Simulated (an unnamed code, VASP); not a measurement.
**MoS3: VASP beside the unnamed code**

One calculation is typed for both programs; each brings its own data sets and cutoff. How far apart do they land? The cell is generated by rule, not measured, and may not be a known phase. The cell is taken from a series of runs on this material, whose earlier steps may have relaxed, scaled, displaced or heated it; both programs get it as it stands.

Program: the unnamed code. Level of theory: plane waves, with VASP 6.6.1 beside it; relaxation of cell and atoms at PBEsol. Results are calculated unless marked as measured.

The structure was built from a prototype and need not be the compound's stable phase.

### 1. Starting point

Symmetry: Pm-3m, No. 221, cubic system. The conventional cell has a = 4.630 Å, b = 4.630 Å, c = 4.630 Å, α = 90.00°, β = 90.00°, γ = 90.00°. Nearest to Mo lie 6 S at 2.31 Å. S has 2 Mo at 2.31 Å nearest. Farther neighbours and most contacts between anions are not listed.

Coordinates:

```xyz
4
Lattice="4.6298 0.0000 0.0000 0.0000 4.6298 0.0000 0.0000 0.0000 4.6298" Properties=species:S:1:pos:R:3 pbc="T T T"
Mo    0.0000    0.0000    0.0000
S     0.0000    0.0000    2.3149
S     0.0000    2.3149    0.0000
S     2.3149    0.0000    0.0000
```

### 2. VASP: relaxation of cell and atoms, PBEsol

The relaxed volume is the usual yardstick between codes: its relative difference is about their pressure difference at one cell divided by the bulk modulus.

Lines of VASP's logs that name or quote its potential files are left out.

INCAR reads:

```
SYSTEM = MoS3
PREC = Accurate
ENCUT = 500
EDIFF = 1E-07
NELM = 120
ISMEAR = 0
SIGMA = 0.1
LREAL = .FALSE.
ALGO = Normal
GGA = PS
NBANDS = 22
LASPH = .TRUE.
LORBIT = 11
LWAVE = .FALSE.
LCHARG = .FALSE.
ISIF = 3
IBRION = 2
NSW = 80
EDIFFG = -0.005
GGA_COMPAT = .FALSE.
NELMIN = 4
KPAR = 2
```

POSCAR reads:

```
MoS3
1.0
    4.6297640000      0.0000000000      0.0000000000
    0.0000000000      4.6297640000      0.0000000000
    0.0000000000      0.0000000000      4.6297640000
Mo S
1 3
Direct
    0.0000000000      0.0000000000      0.0000000000
    0.0000000000      0.0000000000      0.5000000000
    0.0000000000      0.5000000000      0.0000000000
    0.5000000000      0.0000000000      0.0000000000
```

KPOINTS reads:

```
Automatic mesh
0
Gamma
8 8 8
0 0 0
```

The projector-augmented-wave data sets are Mo_sv and S (PBE family, release 64).

Run with:

```
$ mpirun -np 2 vasp_std
```

Numbers of over 12 decimals in the logs are rounded to 6 here.

What it wrote:

```text
[banner, memory and clock lines left out]
running    2 mpi-ranks, on    1 nodes
 distrk:  each k-point on    1 cores,    2 groups
 distr:  one band on    1 cores,    1 groups

 POSCAR found type information on POSCAR MoS
 POSCAR found :  2 types and       4 ions
|                                                                             |
|               ----> ADVICE to this user running VASP <----                  |
|                                                                             |
|     You enforced a specific xc type in the INCAR file but a different       |
|     [... a line on the potential file left out ...]
|     I HOPE YOU KNOW WHAT YOU ARE DOING!                                     |
|                                                                             |

 LDA part: xc-table for (Slater+PW92), standard interpolation
 POSCAR, INCAR and KPOINTS ok, starting setup
 FFT: planning ... GRIDC
 FFT: planning ... GRID_SOFT
 FFT: planning ... GRID
 WAVECAR not read
 entering main loop
       N       E                     dE             d eps       ncg     rms          rms(c)
DAV:   1     0.210200139646E+03    0.21020E+03   -0.15047E+04  1684   0.127E+03
DAV:   2    -0.155834548915E+02   -0.22578E+03   -0.21404E+03  1980   0.301E+02
DAV:   3    -0.275763418104E+02   -0.11993E+02   -0.11600E+02  1908   0.633E+01
DAV:   4    -0.278043010820E+02   -0.22796E+00   -0.22758E+00  1842   0.946E+00
DAV:   5    -0.278102750106E+02   -0.59739E-02   -0.59731E-02  1904   0.149E+00    0.275E+01
DAV:   6    -0.273026993608E+02    0.50758E+00   -0.12233E+01  1666   0.298E+01    0.126E+01
DAV:   7    -0.251797439754E+02    0.21230E+01   -0.94335E+00  1708   0.233E+01    0.798E+00
DAV:   8    -0.249933534713E+02    0.18639E+00   -0.58407E-01  1612   0.612E+00    0.144E+00
DAV:   9    -0.249877377002E+02    0.56158E-02   -0.40097E-02  1830   0.126E+00    0.615E-01
DAV:  10    -0.249876215743E+02    0.11613E-03   -0.26595E-03  1684   0.427E-01    0.196E-01
DAV:  11    -0.249881189930E+02   -0.49742E-03   -0.68263E-04  1668   0.186E-01    0.597E-02
DAV:  12    -0.249882684994E+02   -0.14951E-03   -0.10261E-04  1720   0.589E-02    0.134E-02
DAV:  13    -0.249883223428E+02   -0.53843E-04   -0.44144E-05  1618   0.319E-02    0.107E-02
DAV:  14    -0.249883246738E+02   -0.23309E-05   -0.20142E-06  1822   0.808E-03    0.449E-03
DAV:  15    -0.249883254752E+02   -0.80141E-06   -0.83996E-07  1594   0.457E-03    0.818E-04
DAV:  16    -0.249883255452E+02   -0.70084E-07   -0.76605E-08  1342   0.168E-03
   1 F= -.24988326E+02 E0= -.24983201E+02  d E =-.249883E+02
 curvature:   0.00 expect dE= 0.000E+00 dE for cont linesearch  0.000E+00
 trial: gam= 0.00000 g(F)=  0.000E+00 g(S)=  0.716E-04 ort = 0.000E+00 (trialstep = 0.100E+01)
 search vector abs. value=  0.716E-04
 bond charge predicted
       N       E                     dE             d eps       ncg     rms          rms(c)
DAV:   1    -0.249890880829E+02   -0.76261E-03   -0.15755E-02  1726   0.110E+00    0.311E-01
DAV:   2    -0.249886976578E+02    0.39043E-03   -0.26106E-03  1726   0.510E-01    0.128E-01
DAV:   3    -0.249883549050E+02    0.34275E-03   -0.49799E-04  1660   0.206E-01    0.458E-02
DAV:   4    -0.249883184538E+02    0.36451E-04   -0.15925E-04  1642   0.943E-02    0.218E-02
DAV:   5    -0.249883213093E+02   -0.28555E-05   -0.37405E-06  2102   0.142E-02    0.149E-02
DAV:   6    -0.249883236243E+02   -0.23150E-05   -0.10467E-06  1624   0.641E-03    0.212E-03
DAV:   7    -0.249883234813E+02    0.14298E-06   -0.20241E-07  1434   0.327E-03    0.104E-03
DAV:   8    -0.249883234648E+02    0.16496E-07   -0.23516E-08  1028   0.130E-03
   2 F= -.24988323E+02 E0= -.24983234E+02  d E =0.208041E-05
 trial-energy change:    0.000002  1 .order    0.000003   -0.000072    0.000077
 step:   0.4890(harm=  0.4802)  dis= 0.00000  next Energy=   -24.988343 (dE=-0.176E-04)
 bond charge predicted
       N       E                     dE             d eps       ncg     rms          rms(c)
DAV:   1    -0.249885445944E+02   -0.22111E-03   -0.41162E-03  1702   0.564E-01    0.158E-01
DAV:   2    -0.249884454108E+02    0.99184E-04   -0.68433E-04  1702   0.261E-01    0.656E-02
DAV:   3    -0.249883553172E+02    0.90094E-04   -0.12995E-04  1648   0.105E-01    0.236E-02
DAV:   4    -0.249883450406E+02    0.10277E-04   -0.41335E-05  1624   0.483E-02    0.110E-02
DAV:   5    -0.249883443179E+02    0.72278E-06   -0.99713E-07  2060   0.731E-03    0.755E-03
DAV:   6    -0.249883432481E+02    0.10698E-05   -0.26163E-07  1528   0.324E-03    0.110E-03
DAV:   7    -0.249883433130E+02   -0.64922E-07   -0.57396E-08  1082   0.175E-03
   3 F= -.24988343E+02 E0= -.24983236E+02  d E =-.177677E-04
 curvature:  -0.24 expect dE=-0.137E-08 dE for cont linesearch -0.137E-08
 trial: gam= 0.00000 g(F)=  0.774E-68 g(S)=  0.571E-08 ort =-0.640E-06 (trialstep = 0.898E+00)
 search vector abs. value=  0.581E-08
 reached required accuracy - stopping structural energy minimisation
```

OUTCAR, selected parts (step 2):

```text
ion  position               nearest neighbor table
   1  0.000  0.000  0.000-   2 2.31   3 2.31   4 2.31   2 2.31   3 2.31   4 2.31
   2  0.000  0.000  0.500-   1 2.31   1 2.31
   3  0.000  0.500  0.000-   1 2.31   1 2.31
   4  0.500  0.000  0.000-   1 2.31   1 2.31

  LATTYP: Found a simple cubic cell.
 ALAT       =     4.6297640000

 Subroutine GETGRP returns: Found 48 space group operations
 (whereof 48 operations were pure point group operations)

The static configuration has the point symmetry O_h .

 Found     35 irreducible k-points:

   k-points           NKPTS =     35   k-points in BZ     NKDIM =     35   number of bands    NBANDS=     22

   dimension x,y,z NGX =    36 NGY =   36 NGZ =   36
   dimension x,y,z NGXF=    72 NGYF=   72 NGZF=   72

   ENCUT  =  500.0 eV  36.75 Ry    6.06 a.u.   8.44  8.44  8.44*2*pi/ulx,y,z

   NELECT =      32.0000    total number of electrons

 k-points in reciprocal lattice and weights: Automatic mesh
   0.00000000  0.00000000  0.00000000       0.002
   0.12500000  0.00000000  0.00000000       0.012
   0.25000000  0.00000000  0.00000000       0.012
   0.37500000  0.00000000  0.00000000       0.012
   0.50000000  0.00000000  0.00000000       0.006
   0.12500000  0.12500000  0.00000000       0.023
   0.25000000  0.12500000  0.00000000       0.047
   0.37500000  0.12500000  0.00000000       0.047
   0.50000000  0.12500000  0.00000000       0.023
[...]
0.50000000  0.50000000  0.37500000       0.012
   0.50000000  0.50000000  0.50000000       0.002

 average (electrostatic) potential at core
       1 -79.2246       2 -88.3450       3 -88.3450       4 -88.3450

 E-fermi :   3.1805

 k-point     1 :       0.0000    0.0000    0.0000
  band No.  band energies     occupation
    ...
     15       2.1045      2.00000
     16       2.1045      2.00000
     17       2.8244      2.00000
     18       2.8244      2.00000
     19       2.8244      2.00000
     20       3.9084      0.00000
     21       3.9084      0.00000
     22       7.6693      0.00000

 k-point     2 :       0.1250    0.0000    0.0000
  band No.  band energies     occupation
    ...
     15       2.0992      2.00000
     16       2.4306      2.00000
     17       2.4306      2.00000
     18       3.0899      1.80026
     19       3.0899      1.80026
     20       3.9137      0.00000
     21       4.7822      0.00000
     22       7.8975      0.00000

 k-point     3 :       0.2500    0.0000    0.0000
  band No.  band energies     occupation
    ...
     13       1.3668      2.00000
     14       1.5486      2.00000
     15       1.8666      2.00000
     16       2.5517      2.00000
     17       2.5517      2.00000
     18       3.8309      0.00000
     19       3.8309      0.00000
     20       3.9248      0.00000
     21       5.7660      0.00000
     22       8.5745      0.00000

  Total        0.0003974      0.0003974      0.0003974     -0.0000000     -0.0000000      0.0000000
  in kB        0.0064214      0.0064214      0.0064214     -0.0000000     -0.0000000      0.0000000
  external PRESSURE =       0.0064214 kB  Pullay stress =       0.0000000 kB

  energy-cutoff  :      500.00
  volume of cell :       99.16
      direct lattice vectors                 reciprocal lattice vectors
     4.628549602  0.000000000  0.000000000     0.216050402 -0.000000000  0.000000000
     0.000000000  4.628549602  0.000000000    -0.000000000  0.216050402  0.000000000
    -0.000000000 -0.000000000  4.628549602    -0.000000000 -0.000000000  0.216050402

 POSITION                                       TOTAL-FORCE (eV/Angst)
 -----------------------------------------------------------------------------------
      0.00000      0.00000      0.00000        -0.000000     -0.000000      0.000000
     -0.00000     -0.00000      2.31427         0.000000      0.000000      0.000000
      0.00000      2.31427      0.00000        -0.000000     -0.000000      0.000000
      2.31427      0.00000      0.00000        -0.000000     -0.000000      0.000000
 -----------------------------------------------------------------------------------
    total drift:                               -0.000000     -0.000000     -0.000000

  FREE ENERGIE OF THE ION-ELECTRON SYSTEM (eV)
  ---------------------------------------------------
  free  energy   TOTEN  =       -24.9883433130 eV

  energy  without entropy=      -24.9781280562  energy(sigma->0) =      -24.98323568

 reached required accuracy - stopping structural energy minimisation

 total charge
# of ion       s       p       d       tot
------------------------------------------
    1        2.320   6.246   3.897  12.463
    2        1.352   2.315   0.000   3.667
    3        1.352   2.315   0.000   3.667
    4        1.352   2.315   0.000   3.667
--------------------------------------------------
tot          6.376  13.191   3.897  23.465

[... 3 further parts left out ...]
```

CONTCAR:

```
MoS3
   1.00000000000000
     4.6285496024138464    0.0000000000000000    0.0000000000000000
     0.0000000000000000    4.6285496024138464    0.0000000000000000
    -0.0000000000000000   -0.0000000000000000    4.6285496024138464
  Mo              S
     1     3
Direct
     0.0000000000000000    0.0000000000000000    0.0000000000000000
     0.0000000000000000    0.0000000000000000    0.5000000000000000
     0.0000000000000000    0.5000000000000000    0.0000000000000000
     0.5000000000000000    0.0000000000000000    0.0000000000000000
```

The run keeps the 48 symmetry operations of its start, so it cannot find a distortion of lower symmetry.

### 3. The unnamed code: relaxation of cell and atoms, PBEsol

Unnamed-code runs on norm-conserving files of PseudoDojo.

The same cell, functional, mesh and smearing now go to the unnamed code, which takes its cutoff from its data sets.

input.yaml reads:

```yaml
crystal:
  lattice:
    - [4.6297635564, 0.0, 0.0]
    - [0.0, 4.6297635564, 0.0]
    - [0.0, 0.0, 4.6297635564]
  atoms:
    - { symbol: Mo, position: [0.0, 0.0, 0.0] }
    - { symbol: S, position: [0.0, 0.0, 0.5] }
    - { symbol: S, position: [0.0, 0.5, 0.0] }
    - { symbol: S, position: [0.5, 0.0, 0.0] }
kpoints:
  mp_grid: { grid: [8, 8, 8] }
hamiltonian:
  xc: pbesol
  pseudopotentials: { kind: nc, accuracy: standard }
scf:
  occupations: { method: gaussian, width: 0.1 }
output:
  forces: true
  stress: true
  eigenvalues: true
relax:
  adjacent_minimum: "off"
  f_tol: 0.005
  max_steps: 80
  cell: { stress_tol: 0.05 }
```

Run with:

```
$ dft run input.yaml --threads 4 --pin off --max-ram 7168MiB --backend cpu --events-out ev --progress --plain --runs-dir out
```

What it wrote:

```text
Engine: dft, aarch64-unknown-linux-gnu
Pseudopotentials: kind: nc
Pseudopotential: Mo, nc, valence charge 14, recommended cutoff 1088.45545 eV (normal), Mo.nc.paw (PseudoDojo's, or run here from an input of PseudoDojo's; its table is named by hamiltonian.pseudopotentials.accuracy)
Pseudopotential: S, nc, valence charge 6, recommended cutoff 707.496042 eV (normal), S.nc.paw (PseudoDojo's, or run here from an input of PseudoDojo's; its table is named by hamiltonian.pseudopotentials.accuracy)
Functional definition: PBEsol
  exchange = pbesol_x
  correlation = pbesol_c
Crystal: 4 atoms, lattice volume = 99.238 Å³
Basis set: ecut = 1088.45545 eV, 8217 PW (Γ), exchange–correlation on 100×100×100 points (8 copies of the dense FFT grid, shifted against one another)
Bands: 20, of which v1, the nominal top of the filled ones, is band 16 counted from 1 (15 counted from 0)
Symmetry: 48 space group operations
Space group: Pm-3m (ITA 221), of the structure as read, at distance tolerance 4.6e-5 Å
k-points: 35 of 512
Non-local potential: Mo, projectors of the file, l = 0: 2, l = 1: 2, l = 2: 2
Non-local potential: S, projectors of the file, l = 0: 2, l = 1: 2, l = 2: 2
Initial density: superposition of atomic densities (chi_scale 0.1, normalization cell, long waves kept (reshape's long-wave potential 0.00 eV rms))
Initial wavefunctions: pseudopotential atomic-orbital guess
Functional: x = pbesol(κ = 0.804, μ = 0.123457), c = pbesol(β = 0.046)
SCF iter   1: F=—  HF=-2812.879612 eV  |F-HF|=—  |Δ(HF+E_count)|=         —  Δρ=6.73e-2  dr2=7.01e0  ethr=3.10e-3  ⟨swp⟩=8.0  Hψ=4281  notcnv=0
preconditioner: auto → LDOS  [metal: Δε(μ)=0.006 eV  Ē_g=7.456 eV  σ=0.100 eV  W_gap=0.04  n_scr=18 (ndim 8)  ℏωp=18.3 eV  f_vac=0.103  D(μ)=4.37/eV (n_scr^D=32)  β→1.0]
SCF iter   2: F=—  HF=-2811.747728 eV  |F-HF|=—  |Δ(HF+E_count)|=    1.13e0  Δρ=1.36e-2  dr2=6.52e-2  ethr=3.10e-3  ⟨swp⟩=3.4  Hψ=1829  notcnv=0
SCF iter   3: F=—  HF=-2811.742047 eV  |F-HF|=—  |Δ(HF+E_count)|=   5.68e-3  Δρ=2.79e-3  dr2=9.74e-3  ethr=2.04e-4  ⟨swp⟩=2.9  Hψ=1345  notcnv=0
SCF iter   4: F=—  HF=-2811.741002 eV  |F-HF|=—  |Δ(HF+E_count)|=   1.05e-3  Δρ=2.82e-4  dr2=3.67e-5  ethr=3.04e-5  ⟨swp⟩=2.1  Hψ=881  notcnv=0
SCF iter   5: F=—  HF=-2811.740743 eV  |F-HF|=—  |Δ(HF+E_count)|=   2.58e-4  Δρ=5.11e-5  dr2=1.48e-6  ethr=1.15e-7  ⟨swp⟩=3.0  Hψ=1469  notcnv=0
SCF iter   6: F=-2811.740743 eV  HF=-2811.740743 eV  |F-HF|=3.69e-8  |Δ(HF+E_count)|=   1.04e-7  Δρ=9.60e-6  dr2=6.65e-8  ethr=3.13e-10  ⟨swp⟩=10.2  Hψ=4594  notcnv=0
SCF 1 converged in 6 iterations: F = -2811.740743 eV  dr2 = 6.65e-8
relax step   1: F+E_penalty+E_count = -2811.74074303 eV  Δ(F+E_penalty+E_count) = +0.000e0 eV  max|allowed force component| = 5.588e-30 eV/Å  Δτ_max = 0.0000 Å  P = +0.013 GPa  Ω = 99.238 Å³  (6 SCF iters, dr2 threshold 1.00e-7 eV, accepted)
Initial density: handed on by an earlier stage of this run
Initial wavefunctions: pseudopotential atomic-orbital guess (no wavefunctions were taken with the density)
iter 1 solved again at ethr=2.20e-6 eV; its pass at ethr=3.10e-3 eV (dr2=7.05e-4 eV) is discarded
SCF iter   1: F=—  HF=-2811.741014 eV  |F-HF|=—  |Δ(HF+E_count)|=         —  Δρ=1.15e-5  dr2=7.19e-8  ethr=2.20e-6  ⟨swp⟩=3.9  Hψ=6661  notcnv=0
eigensolver tolerance schedule: the retry pair's looser diagonalisation over-reported the residual by 9806.87 of it (diagonalisation noise at an unbounded share of the residual, at the tolerance the schedule requests for it); recorded, not acted on — ethr = c·dr2/N_el stays at c = 1.0e-1
preconditioner: auto → LDOS  [metal: Δε(μ)=0.038 eV  Ē_g=6.856 eV  σ=0.100 eV  W_gap=0.21  n_scr=18 (ndim 8)  ℏωp=18.3 eV  f_vac=0.143  D(μ)=1.99/eV (n_scr^D=6)  β→1.0]
SCF iter   2: F=—  HF=-2811.740743 eV  |F-HF|=—  |Δ(HF+E_count)|=   2.71e-4  Δρ=4.20e-6  dr2=2.17e-8  ethr=2.25e-10  ⟨swp⟩=4.1  Hψ=2191  notcnv=0
SCF iter   3: F=—  HF=-2811.740743 eV  |F-HF|=—  |Δ(HF+E_count)|=   2.34e-9  Δρ=1.17e-6  dr2=1.82e-9  ethr=6.79e-11  ⟨swp⟩=2.5  Hψ=1062  notcnv=0
SCF iter   4: F=-2811.740743 eV  HF=-2811.740743 eV  |F-HF|=3.64e-12  |Δ(HF+E_count)|=  1.03e-10  Δρ=2.12e-7  dr2=2.07e-11  ethr=1.00e-12  ⟨swp⟩=7.5  Hψ=4581  notcnv=0
SCF 2 converged in 4 iterations: F = -2811.740743 eV  dr2 = 2.07e-11
relax step   2: F+E_penalty+E_count = -2811.74074306 eV  Δ(F+E_penalty+E_count) = -3.058e-8 eV  max|allowed force component| = 5.333e-30 eV/Å  Δτ_max = 0.0000 Å  P = +0.013 GPa  Ω = 99.238 Å³  stress off target by 1.34e-2 GPa  SCF on the basis re-selected at this cell (its energy is not comparable with the rows above)  (4 SCF iters)
basis re-selected at this cell: Δ(F+E_penalty+E_count) = -3.058e-8 eV, ΔP = +0.000 GPa vs the last step (what re-selecting the basis moved, of the pressure what is left beyond the Pulay correction that the steps carried, after the strain that the cell walked since its last selection, with what the two solves' SCF thresholds leave and, on support functions, any second-order correction that the steps lacked; it is no m [...]
SCF converged after 4 iterations
Free energy (F): -2811.740743 eV
Harris-Foulkes:  -2811.740743 eV  (|F-HF|=3.64e-12)
Internal energy: -2811.730768 eV  (E = F + TS)
E sigma→0 (E₀):  -2811.735756 eV
Entropy (-TS):   -0.009975 eV (-2.494 meV/atom)
Fermi energy:    5.310918 eV
--- Per-component energies (eV) ---
  E_band       = -299.640226
  E_kinetic    = 914.534597
  E_local      = -2841.199000  (includes V_loc(G=0)·N_el)
  E_nonlocal   = 359.387243
  E_hartree    = 900.537792
  E_xc         = -532.781728
  E_vxc        = -533.438685  (∫ρ·V_xc dr)
  E_ewald      = -1612.209673
  E_smearing   = -0.009975  (= −TS)
  E_closure    = 0.000000  (closes the sum)
  Σ components = -2811.740743   (vs F -2811.740743, Δ=0.00e0)
--- Forces (eV/Å), atoms counted from 1 ---
  atom   1  Mo    -0.00000000    -0.00000000     0.00000000
  atom   2  S      0.00000000     0.00000000     0.00000000
  atom   3  S      0.00000000    -0.00000000     0.00000000
  atom   4  S      0.00000000    -0.00000000    -0.00000000
  max |Σ_I F_I| component: 6.61e-30 eV/Å
--- Stress (GPa, compression-positive) ---
        0.013432       0.000000       0.000000
        0.000000       0.013432       0.000000
        0.000000       0.000000       0.013432
  P = ⅓ Tr σ = 0.0134 GPa (0.134 kbar)
--- Band table (eV; the first three rows and the last of 35) ---
  k-point 0: bands = [... 12 lower, 3.6580, 4.2417, 4.2417, 4.2417, 4.9537, 4.9537, 4.9537, 6.0169]
  k-point 1: bands = [... 12 lower, 3.6629, 4.1694, 4.2300, 4.5635, 4.5635, 5.2189, 5.2189, 6.0222]
  k-point 2: bands = [... 12 lower, 3.5018, 3.6749, 4.0044, 4.6832, 4.6832, 5.9581, 5.9581, 6.0332]
  k-point 34: bands = [... 12 lower, 0.3671, 5.7853, 5.7853, 5.7853, 7.0943, 7.0943, 7.0943, 9.9568]
--- Relaxed structure (1 steps of the walk, 1 accepted, 1 SCFs on fresh bases) ---
  F+E_penalty+E_count = -2811.74074306 eV   max|allowed force component| = 5.333e-30 eV/Å   (the final SCF, on the basis selected at the relaxed cell)
  cell:  # Å, volume = 99.2376 Å³
    - [4.6297635564, 0.0, 0.0]
    - [0.0, 4.6297635564, 0.0]
    - [0.0, 0.0, 4.6297635564]
  atoms:
    - { symbol: Mo, position: [0.0, 0.0, 0.0] }
    - { symbol: S, position: [0.0, 0.0, 0.5] }
    - { symbol: S, position: [0.0, 0.5, 0.0] }
    - { symbol: S, position: [0.5, 0.0, 0.0] }
```

Wall time 7.9 s (4 threads of Arm Neoverse V2, shared host).

### 4. Side by side

Known differences besides the potentials themselves: the cutoff is 1088.46 eV in the unnamed code and 500 eV in VASP; the unnamed code adds a Pulay correction to the stress that steers its cell, VASP none. Total energies have different zeros and are not compared.

The two programs side by side:

| quantity | unnamed code | VASP | difference |
| --- | --- | --- | --- |
| volume (Å³) | 99.24 | 99.16 | +0.08 % |
| edge a after relaxation, in the typed setting (Å) | 4.630 | 4.628 | +0.03 % |

(Part 1 of 2 ends here.)

[Lines on the potential files, build, host, timing and source positions are cut from VASP's logs without a mark.]

[Logs are printed without paths, hosts, clocks, repeated set-up lines and the standing remarks that a program may print on its own settings, such as how far it seeks lower states.]

[Hosts, paths, dates, database ids (printed as entryN), source tags and the programs' standing remarks are cut or masked in the printed files.]
